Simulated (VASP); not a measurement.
# Na3TeBr (Pm-3m) in VASP: notebook

Na3TeBr is run at these levels: PBE; tasks: single point, relaxation of cell and atoms.

Everything below comes from runs of VASP 6.6.1. Logs are shortened: lines on timing, memory, paths and dates and some standing lists are left out, and cuts for length are marked.

**1. The cell of the first run**

The structure is cubic, space group Pm-3m (No. 221). Conventional cell: a = 5.828 Å, b = 5.828 Å, c = 5.828 Å, α = 90.00°, β = 90.00°, γ = 90.00°. Na (site symmetry 4/mmm) has 2 Te at 2.91 Å within 3.8 Å. Within 5.4 Å of Br (site symmetry m-3m) lie 12 Na at 4.12 Å and 8 Te at 5.05 Å. Te (site symmetry m-3m) has 6 Na at 2.91 Å within 3.8 Å.

**2. Single point, PBE**

INCAR

```
SYSTEM = Na3TeBr
PREC = Accurate
ENCUT = 520
EDIFF = 1E-6
ISMEAR = 0
SIGMA = 0.03
LREAL = .False.
LASPH = .True.
NELM = 80
ALGO = Normal
ISIF = 2
LWAVE = .False.
LCHARG = .True.
GGA = PE
LELF = .True.
LVHAR = .True.
NBANDS = 25
```

KPOINTS

```
regular mesh
0
Gamma
  4 4 4
  0 0 0
```

POSCAR

```
Na3TeBr
1.0
    5.8277326008      0.0000000000      0.0000000000
    0.0000000000      5.8277326008      0.0000000000
    0.0000000000      0.0000000000      5.8277326008
Na Br Te
3 1 1
Direct
    0.0000000000      0.5000000000      0.5000000000
    0.5000000000      0.0000000000      0.5000000000
    0.5000000000      0.5000000000      0.0000000000
    0.0000000000      0.0000000000      0.0000000000
    0.5000000000      0.5000000000      0.5000000000
```

Potentials or basis: VASP PAW PBE potentials, release 64 (Na_pv, Br, Te).

The run is started by

```
$ cat potpaw_PBE.64/Na_pv/POTCAR potpaw_PBE.64/Br/POTCAR potpaw_PBE.64/Te/POTCAR > POTCAR
$ mpirun -np 1 vasp_std > vasp.out
```

OUTCAR:

```text
SYSTEM = Na3TeBr
   PREC = Accurate
   ENCUT = 520
   EDIFF = 1E-6
   ISMEAR = 0
   LREAL = .False.
   LASPH = .True.
   NELM = 80
   ISIF = 2
   GGA = PE

 ion  position               nearest neighbor table
   1  0.000  0.500  0.500-   5 2.91   5 2.91
   2  0.500  0.000  0.500-   5 2.91   5 2.91
   3  0.500  0.500  0.000-   5 2.91   5 2.91
   4  0.000  0.000  0.000-
   5  0.500  0.500  0.500-   1 2.91   2 2.91   3 2.91   3 2.91   2 2.91   1 2.91

  LATTYP: Found a simple cubic cell.
 ALAT       =     5.8277326008

  Lattice vectors:

 A1 = (   5.8277326008,   0.0000000000,   0.0000000000)
 A2 = (   0.0000000000,   5.8277326008,   0.0000000000)
 A3 = (   0.0000000000,   0.0000000000,   5.8277326008)

Analysis of symmetry for initial positions (statically):
=====================================================================
 Subroutine PRICEL returns:
 Original cell was already a primitive cell.

 Routine SETGRP: Setting up the symmetry group for a
 simple cubic supercell.

 Subroutine GETGRP returns: Found 48 space group operations
 (whereof 48 operations were pure point group operations)
 out of a pool of 48 trial point group operations.

The static configuration has the point symmetry O_h .

Analysis of symmetry for dynamics (positions and initial velocities):
=====================================================================
 Subroutine PRICEL returns:
 Original cell was already a primitive cell.

 Routine SETGRP: Setting up the symmetry group for a
 simple cubic supercell.

 Subroutine GETGRP returns: Found 48 space group operations
 (whereof 48 operations were pure point group operations)
 out of a pool of 48 trial point group operations.

The dynamic configuration has the point symmetry O_h .

 Subroutine INISYM returns: Found 48 space group operations
 (whereof 48 operations are pure point group operations),
 and found     1 'primitive' translations

----------------------------------------------------------------------------------------

                                     Primitive cell

  volume of cell :     197.9242

  direct lattice vectors                    reciprocal lattice vectors
     5.827732601  0.000000000  0.000000000     0.171593323  0.000000000  0.000000000
     0.000000000  5.827732601  0.000000000     0.000000000  0.171593323  0.000000000
     0.000000000  0.000000000  5.827732601     0.000000000  0.000000000  0.171593323

  length of vectors
     5.827732601  5.827732601  5.827732601     0.171593323  0.171593323  0.171593323

  position of ions in fractional coordinates (direct lattice)
     0.000000000  0.500000000  0.500000000
     0.500000000  0.000000000  0.500000000
     0.500000000  0.500000000  0.000000000
     0.000000000  0.000000000  0.000000000
     0.500000000  0.500000000  0.500000000

  ion indices of the primitive-cell ions
   primitive index   ion index
                 1           1
                 2           2
                 3           3
                 4           4
                 5           5

----------------------------------------------------------------------------------------

 KPOINTS: regular mesh

Automatic generation of k-mesh.
 Grid dimensions read from file:
 generate k-points for:    4    4    4

 Generating k-lattice:

  Cartesian coordinates                     Fractional coordinates (reciprocal lattice)
     0.042898331  0.000000000  0.000000000     0.250000000  0.000000000  0.000000000
     0.000000000  0.042898331  0.000000000     0.000000000  0.250000000  0.000000000
     0.000000000  0.000000000  0.042898331     0.000000000  0.000000000  0.250000000

  Length of vectors
     0.042898331  0.042898331  0.042898331

  Shift w.r.t. Gamma in fractional coordinates (k-lattice)
     0.000000000  0.000000000  0.000000000

 Subroutine IBZKPT returns following result:
 ===========================================

 Found     10 irreducible k-points:

 Following reciprocal coordinates:
            Coordinates               Weight
  0.000000  0.000000  0.000000      1.000000
  0.250000  0.000000  0.000000      6.000000
  0.500000  0.000000  0.000000      3.000000
  0.250000  0.250000  0.000000     12.000000
  0.500000  0.250000  0.000000     12.000000
  0.500000  0.500000  0.000000      3.000000
  0.250000  0.250000  0.250000      8.000000
  0.500000  0.250000  0.250000     12.000000
  0.500000  0.500000  0.250000      6.000000
  0.500000  0.500000  0.500000      1.000000
   k-points           NKPTS =     10   k-points in BZ     NKDIM =     10   number of bands    NBANDS=     25
   number of dos      NEDOS =    301   number of ions     NIONS =      5
   total plane-waves  NPLWV = 110592
   dimension x,y,z NGX =    48 NGY =   48 NGZ =   48
   dimension x,y,z NGXF=    96 NGYF=   96 NGZF=   96
   ions per type =               3   1   1
   NGX,Y,Z   is equivalent  to a cutoff of  13.69, 13.69, 13.69 a.u.
   NGXF,Y,Z  is equivalent  to a cutoff of  27.39, 27.39, 27.39 a.u.
 SYSTEM =  Na3TeBr
   PREC   = accura    normal or accurate (medium, high low for compatibility)
   ISTART =      0    job   : 0-new  1-cont  2-samecut
   ICHARG =      2    charge: 1-file 2-atom 10-const
   ISPIN  =      1    spin polarized calculation?
   LNONCOLLINEAR =      F non collinear calculations
   LSORBIT =      F    spin-orbit coupling
   LASPH  =      T    aspherical Exc in radial PAW
   ENCUT  =  520.0 eV  38.22 Ry    6.18 a.u.  10.84 10.84 10.84*2*pi/ulx,y,z
   NELM   =     80;   NELMIN=  2; NELMDL= -5     # of ELM steps
   EDIFF  = 0.1E-05   stopping-criterion for ELM
   LREAL  =      F    real-space projection
   EDIFFG = 0.1E-04   stopping-criterion for IOM
   NSW    =      0    number of steps for IOM
   IBRION =     -1    ionic relax: 0-MD 1-quasi-New 2-CG
   NFREE  =      0    steps in history (QN), initial steepest desc. (CG)
   ISIF   =      2    stress and relaxation
   ISYM   =      2    0-nonsym 1-usesym 2-fastsym
   POTIM  = 0.5000    time-step for ionic-motion
   TEBEG  =    0.0;   TEEND  =   0.0 temperature during run
   PSTRESS=    0.0 pullay stress
   NELECT =      34.0000    total number of electrons
   NUPDOWN=      -1.0000    fix difference up-down
   EMIN   =  10.00;   EMAX   =-10.00  energy-range for DOS
   EFERMI =   0.00;   METHOD = LEGACY
   ISMEAR =     0;   SIGMA  =   0.03  broadening in eV -4-tet -1-fermi 0-gaus
   EFERMI_NEDOS =   21; number of points for ismear=-14 and -15
   IALGO  =     38    algorithm
   IMIX   =      4    mixing-type and parameters
     AMIX     =   0.40;   BMIX     =  1.00
     AMIX_MAG =   1.60;   BMIX_MAG =  1.00
  volume/ion in A,a.u.               =      39.58       267.13
  Fermi-wavevector in a.u.,A,eV,Ry     =   0.910056  1.719757 11.268375  0.828202
  Thomas-Fermi vector in A             =   2.034173
   LORBIT       =      0    0 simple, 1 ext, 2 COOP (PROOUT), +10 PAW based schemes
   GGA     = PE    functional components
   LHFCALC =     F    Hartree Fock is set to
   AEXX    =    0.0000 exact exchange contribution
   IVDW    =     0    specifies the selected vdW correction
   LEPSILON=     F    determine dielectric tensor
   LRPA    =     F    only Hartree local field effects (RPA)
 non-spin polarized calculation
 Gauss-broadening in eV      SIGMA  =   0.03
  energy-cutoff  :      520.00
  volume of cell :      197.92
 maximum number of plane-waves:      5400
 NGX is ok and might be reduce to    48
   NGX = 21   NGY = 21   NGZ = 21

 number of electron      34.0000043 magnetization

 Free energy of the ion-electron system (eV)
  ---------------------------------------------------
  ext. energy  EPLUGINS =         0.00000000
  ---------------------------------------------------
  free energy    TOTEN  =       -13.54041134 eV

  energy without entropy =      -13.54041134  energy(sigma->0) =      -13.54041134

 E-fermi :  -0.8715     XC(G=0):  -6.4629

 val. band max:       -1.0789383190   @ k =   0.0000   0.0000   0.0000
 cond. band min:       1.3314687592   @ k =   0.0000   0.0000   0.0000
 fundamental gap:      2.4104070781
 Fermi energy:        -0.8714549877

 k-point     1 :       0.0000    0.0000    0.0000
  band No.  band energies     occupation
      1     -24.0225      2.00000
      2     -24.0225      2.00000
      3     -24.0225      2.00000
      4     -24.0210      2.00000
      5     -24.0210      2.00000
      6     -24.0210      2.00000
[... 17 lines left out ...]
     24       6.9250      0.00000
     25       6.9250      0.00000

 k-point     2 :       0.2500    0.0000    0.0000
  band No.  band energies     occupation
      1     -24.0224      2.00000
      2     -24.0222      2.00000
      3     -24.0222      2.00000
      4     -24.0211      2.00000
      5     -24.0211      2.00000
      6     -24.0210      2.00000
[... 17 lines left out ...]
     24       6.2095      0.00000
     25       6.2919      0.00000

 k-point     3 :       0.5000    0.0000    0.0000
  band No.  band energies     occupation
      1     -24.0222      2.00000
      2     -24.0217      2.00000
      3     -24.0217      2.00000
      4     -24.0215      2.00000
      5     -24.0215      2.00000
      6     -24.0210      2.00000
[... 17 lines left out ...]
     24       6.3443      0.00000
     25       6.3443      0.00000

 k-point     4 :       0.2500    0.2500    0.0000
  band No.  band energies     occupation
      1     -24.0234      2.00000
      2     -24.0220      2.00000
      3     -24.0218      2.00000
      4     -24.0215      2.00000
      5     -24.0212      2.00000
      6     -24.0198      2.00000
[... 17 lines left out ...]
     24       5.6188      0.00000
     25       6.7592      0.00000
[... 85 lines left out ...]
 k-point     8 :       0.5000    0.2500    0.2500
  band No.  band energies     occupation
      1     -24.0240      2.00000
      2     -24.0237      2.00000
      3     -24.0232      2.00000
      4     -24.0200      2.00000
      5     -24.0194      2.00000
      6     -24.0191      2.00000
[... 17 lines left out ...]
     24       7.0149      0.00000
     25       7.1870      0.00000

 k-point     9 :       0.5000    0.5000    0.2500
  band No.  band energies     occupation
      1     -24.0248      2.00000
      2     -24.0239      2.00000
      3     -24.0239      2.00000
      4     -24.0192      2.00000
      5     -24.0192      2.00000
      6     -24.0183      2.00000
[... 17 lines left out ...]
     24       7.0395      0.00000
     25       7.2461      0.00000

 k-point    10 :       0.5000    0.5000    0.5000
  band No.  band energies     occupation
      1     -24.0248      2.00000
      2     -24.0248      2.00000
      3     -24.0248      2.00000
      4     -24.0183      2.00000
      5     -24.0183      2.00000
      6     -24.0183      2.00000
[... 17 lines left out ...]
     24       6.0610      0.00000
     25       6.7797      0.00000

------------------------ aborting loop because EDIFF is reached ----------------------------------------

  FORCE on cell =-STRESS in cart. coord.  units (eV):
  Direction    XX          YY          ZZ          XY          YZ          ZX
  --------------------------------------------------------------------------------------
  -------------------------------------------------------------------------------------
  Total        0.0279786      0.0279786      0.0279786     -0.0000000      0.0000000      0.0000000
  in kB        0.2264839      0.2264839      0.2264839     -0.0000000      0.0000000      0.0000000
  external PRESSURE =       0.2264839 kB  Pullay stress =       0.0000000 kB

 VOLUME and BASIS-vectors are now :
 -----------------------------------------------------------------------------
  energy-cutoff  :      520.00
  volume of cell :      197.92
      direct lattice vectors                 reciprocal lattice vectors
     5.827732601  0.000000000  0.000000000     0.171593323  0.000000000  0.000000000
     0.000000000  5.827732601  0.000000000     0.000000000  0.171593323  0.000000000
     0.000000000  0.000000000  5.827732601     0.000000000  0.000000000  0.171593323

 POSITION                                       TOTAL-FORCE (eV/Angst)
 -----------------------------------------------------------------------------------
      0.00000      2.91387      2.91387         0.000000      0.000000      0.000000
      2.91387      0.00000      2.91387         0.000000      0.000000      0.000000
      2.91387      2.91387      0.00000         0.000000      0.000000      0.000000
      0.00000      0.00000      0.00000         0.000000      0.000000      0.000000
      2.91387      2.91387      2.91387         0.000000      0.000000      0.000000
 -----------------------------------------------------------------------------------
    total drift:                                0.000000      0.000000     -0.000000

  FREE ENERGIE OF THE ION-ELECTRON SYSTEM (eV)
  ---------------------------------------------------
  free  energy   TOTEN  =       -13.5404113405 eV

  energy  without entropy=      -13.5404113405  energy(sigma->0) =      -13.54041134
```

Run time: 44 s. Hardware: 1 thread of Intel Xeon Platinum 8375C at 2.90GHz (Ice Lake), shared host; peak memory 0.32 GiB.

What came out:

| Quantity | Value |
| --- | --- |
| Free energy | -13.5404 eV |
| Pressure | 0.0 GPa |
| Band gap on the k mesh | 2.41 eV, direct |

Caveat: spin-orbit coupling is left out, which moves the levels of the heavy elements.

**3. Relaxation of cell and atoms, PBE**

This run uses another cell than the first one, of 21.60 Å³/atom, 0.546 times its volume.

INCAR

```
SYSTEM = Na3TeBr
PREC = Accurate ; ENCUT = 600
EDIFF = 1E-6 ; ISMEAR = 0
SIGMA = 0.03 ; LREAL = .False.
LASPH = .True. ; NELM = 100
ALGO = Normal ; ISIF = 3
LWAVE = .False. ; LCHARG = .False.
GGA = PE ; IBRION = 2
NSW = 80 ; EDIFFG = -0.02
```

KPOINTS is that of step 2.

POSCAR: that of step 2 with these lines changed.

```diff
@@ -2,5 +2,5 @@
 1.0
-    5.8277326008      0.0000000000      0.0000000000
-    0.0000000000      5.8277326008      0.0000000000
-    0.0000000000      0.0000000000      5.8277326008
+    4.7623334204      0.0000000000      0.0000000000
+    0.0000000000      4.7623334204      0.0000000000
+    0.0000000000      0.0000000000      4.7623334204
 Na Br Te
```

Potentials or basis: VASP PAW PBE potentials, release 64 (Na_pv, Br, Te).

The run is started by

```
$ cat potpaw_PBE.64/Na_pv/POTCAR potpaw_PBE.64/Br/POTCAR potpaw_PBE.64/Te/POTCAR > POTCAR
$ mpirun -np 1 vasp_std > vasp.out
```

Wall time 90 s (1 thread of Intel Xeon Platinum 8375C at 2.90GHz (Ice Lake), shared host); peak memory 0.25 GiB.

The run converged. Its results:

```yaml
Free_energy: -13.5099 eV
Relaxed_volume: 39.42 Å³/atom
Relaxed_cell: a = 5.820 Å, b = 5.820 Å, c = 5.820 Å, α = 90.00°, β = 90.00°, γ = 90.00°
Space_group_after_relaxing_to_0.05_Å: Pm-3m (No. 221)
Energy_gained_by_relaxing: 928.5 meV/atom
Ionic_steps: 5
Pressure_after_relaxing: 0.0 GPa
Band_gap_on_the_k_mesh: 2.42 eV, direct
```

Step by step:
```tsv
step	energy change (eV)	largest force (eV/Å)	pressure (GPa)	volume (Å³)
1	0.0000	0.0000	28.29	108.01
2	-4.5692	0.0000	1.49	179.29
3	-4.6238	0.0000	0.70	187.40
4	-4.6307	0.0000	-0.47	204.36
5	-4.6427	0.0000	-0.03	197.09
```

Final structure:
```cif
data_structure
_symmetry_space_group_name_H-M 'P 1'
_symmetry_Int_Tables_number 1
_cell_length_a 5.8195
_cell_length_b 5.8195
_cell_length_c 5.8195
_cell_angle_alpha 90.000
_cell_angle_beta 90.000
_cell_angle_gamma 90.000
_cell_volume 197.09
loop_
_atom_site_label
_atom_site_type_symbol
_atom_site_fract_x
_atom_site_fract_y
_atom_site_fract_z
_atom_site_occupancy
Na1 Na 0.00000 0.50000 0.50000 1
Na2 Na 0.50000 0.00000 0.50000 1
Na3 Na 0.50000 0.50000 0.00000 1
Br1 Br 0.00000 0.00000 0.00000 1
Te1 Te 0.50000 0.50000 0.50000 1
```

Levels at points of the mesh, in eV from the valence-band top:
| k point | band 13 | band 14 | band 15 | band 16 | band 17 | band 18 | band 19 | band 20 | band 21 |
| --- | --- | --- | --- | --- | --- | --- | --- | --- | --- |
| (0.00, 0.00, 0.00) | -0.74 | -0.74 | 0.00 | 0.00 | 0.00 | 2.42 | 4.49 | 4.49 | 7.10 |
| (0.50, 0.00, 0.00) | -0.78 | -0.53 | -0.53 | -0.21 | -0.21 | 4.11 | 4.68 | 5.35 | 5.89 |
| (0.50, 0.50, 0.00) | -1.22 | -0.50 | -0.16 | -0.14 | -0.14 | 3.89 | 4.30 | 5.77 | 5.77 |
| (0.50, 0.50, 0.50) | -0.72 | -0.72 | -0.71 | -0.71 | -0.71 | 5.04 | 5.04 | 5.04 | 6.45 |

Caveat: the volume moved by over 15 % at a fixed basis, so the end points are rough; spin-orbit coupling is left out, which moves the levels of the heavy elements. PBE gaps usually lie below the measured ones, often by a third to a half.
